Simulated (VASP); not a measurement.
Input:

```xyz
1
Lattice="-1.5936 1.5936 1.5936 1.5936 -1.5936 1.5936 1.5936 1.5936 -1.5936" Properties=species:S:1:pos:R:3 pbc="T T T"
W      0.0000     0.0000     0.0000
```

All values below come from PBE GGA, VASP's PBE PAW potentials (set 64) (plane waves; VASP). Run with 480 eV cut-off, 20×20×20 Γ-centred mesh, first-order Methfessel-Paxton smearing of 0.10 eV, potentials W_sv.

Each row applies one change to this cell, which was relaxed at other settings and keeps the small stress of the first row; at a fixed cut-off the stress holds a Pulay part, so it need not integrate to ΔE exactly. Stress is in GPa, positive when the cell is compressed.

```
change                                    ΔE (meV/atom)         σxx         σyy         σzz  largest shear component, with its sign (GPa)  largest force (eV/Å)
----------------------------------------  -------------  ----------  ----------  ----------  --------------------------------------------  --------------------
none                                                0.0       -0.61       -0.61       -0.61                                          0.00                 0.000
biaxial strain of +0.5 % in the xy plane     (withheld)  (withheld)  (withheld)  (withheld)                                    (withheld)            (withheld)
biaxial strain of -0.5 % in the xy plane            1.3        3.13        3.13        1.33                                          0.00                 0.000
biaxial strain of +1.0 % in the xy plane            8.2       -7.48       -7.48       -4.23                                          0.00                 0.000
biaxial strain of -1.0 % in the xy plane            6.5        7.07        7.07        3.36                                          0.00                 0.000
biaxial strain of +1.5 % in the xy plane     (withheld)  (withheld)  (withheld)  (withheld)                                    (withheld)            (withheld)
biaxial strain of -1.5 % in the xy plane           15.7       11.18       11.18        5.53                                          0.00                 0.000
biaxial strain of +2.0 % in the xy plane           29.7      -13.58      -13.58       -7.53                                          0.00                 0.000
biaxial strain of -2.0 % in the xy plane           28.9       15.44       15.44        7.86                                          0.00                 0.000
biaxial strain of +2.5 % in the xy plane           45.1      -16.37      -16.37       -9.09                                          0.00                 0.000
biaxial strain of -2.5 % in the xy plane           46.5       19.87       19.87       10.36                                          0.00                 0.000
biaxial strain of +3.0 % in the xy plane           63.4      -19.02      -19.02      -10.58                                          0.00                 0.000
biaxial strain of -3.0 % in the xy plane           68.3       24.52       24.52       13.01                                          0.00                 0.000
```

### Question
Some entries are withheld; supply them.

### Answer

- biaxial strain of +0.5 % in the xy plane, ΔE (meV/atom): 2.3
- biaxial strain of +0.5 % in the xy plane, σxx: -4.14
- biaxial strain of +0.5 % in the xy plane, σyy: -4.14
- biaxial strain of +0.5 % in the xy plane, σzz: -2.46
- biaxial strain of +0.5 % in the xy plane, largest shear component, with its sign (GPa): 0.00
- biaxial strain of +0.5 % in the xy plane, largest force (eV/Å): 0.000
- biaxial strain of +1.5 % in the xy plane, ΔE (meV/atom): 17.3
- biaxial strain of +1.5 % in the xy plane, σxx: -10.62
- biaxial strain of +1.5 % in the xy plane, σyy: -10.62
- biaxial strain of +1.5 % in the xy plane, σzz: -5.91
- biaxial strain of +1.5 % in the xy plane, largest shear component, with its sign (GPa): 0.00
- biaxial strain of +1.5 % in the xy plane, largest force (eV/Å): 0.000

Failed runs are left out, and for metals the shear rows, which the mesh's noise covers.

The compound is W in the bcc structure.
